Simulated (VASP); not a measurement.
VASP ran on this input.

KPOINTS:
```
Automatic mesh
0
Gamma
6 6 6
0 0 0
```

**POSCAR**
```
CdS
1
    0.0000000000     2.9100000000     2.9100000000
    2.9100000000     0.0000000000     2.9100000000
    2.9100000000     2.9100000000     0.0000000000
Cd S
1 1
Direct
  0.0000000000   0.0000000000   0.0000000000
  0.2500000000   0.2500000000   0.2500000000
```

**INCAR**
```
SYSTEM = CdS
PREC = Accurate
ENCUT = 400
EDIFF = 1E-6
NELM = 100
ALGO = Normal
LREAL = .FALSE.
LASPH = .TRUE.
ISMEAR = 1
SIGMA = 0.3
GGA = PE
LMAXMIX = 4
LWAVE = .FALSE.
LCHARG = .FALSE.
ISIF = 2
```

POTCAR, in this order: Cd S (PBE.64 set). Program: vasp_std.

### Question
One choice in this input is risky. Which, and does it do harm here?

### Answer
The risk: Methfessel-Paxton smearing was used on a material with a gap. Here it does little harm: the run (PBE GGA, plane waves, VASP's PBE PAW potentials (set 64)) converges to nearly the same energy and pressure as with the safe setting (Gaussian smearing of 0.05 eV): the free energy is -6.1075 instead of -6.1090 eV, and the pressure 3.246 instead of 3.262 GPa. The wide smearing does leave some unphysical occupations near the valence band's top, up to at least 2.06 electrons in one band.
### OSZICAR
```
       N       E                     dE             d eps       ncg     rms          rms(c)
DAV:   1     0.949794151207E+02    0.94979E+02   -0.81616E+03   432   0.102E+03
DAV:   2    -0.267466798963E+01   -0.97654E+02   -0.94049E+02   506   0.279E+02
DAV:   3    -0.662502030168E+01   -0.39504E+01   -0.39398E+01   501   0.579E+01
DAV:   4    -0.665280470341E+01   -0.27784E-01   -0.27781E-01   471   0.478E+00
DAV:   5    -0.665321675440E+01   -0.41205E-03   -0.41205E-03   496   0.556E-01    0.857E+00
DAV:   6    -0.612739952256E+01    0.52582E+00   -0.10388E+00   588   0.142E+01    0.670E+00
DAV:   7    -0.610732879546E+01    0.20071E-01   -0.22004E-01   426   0.377E+00    0.328E+00
DAV:   8    -0.610751871974E+01   -0.18992E-03   -0.21758E-02   446   0.226E+00    0.322E-01
DAV:   9    -0.610731624527E+01    0.20247E-03   -0.29213E-03   476   0.924E-01    0.840E-02
DAV:  10    -0.610745864180E+01   -0.14240E-03   -0.29493E-04   436   0.186E-01    0.771E-02
DAV:  11    -0.610753423271E+01   -0.75591E-04   -0.11300E-04   434   0.124E-01    0.210E-02
DAV:  12    -0.610752695866E+01    0.72740E-05   -0.50981E-05   518   0.106E-01    0.885E-03
DAV:  13    -0.610752810465E+01   -0.11460E-05   -0.47042E-06   431   0.184E-02    0.516E-03
DAV:  14    -0.610752806272E+01    0.41933E-07   -0.12817E-07   223   0.321E-03
   1 F= -.61075281E+01 E0= -.61088743E+01  d E =0.403860E-02
```

The compound is CdS in the zinc blende structure, a metastable form; wurtzite is the usual one. The cell was not relaxed at this level.
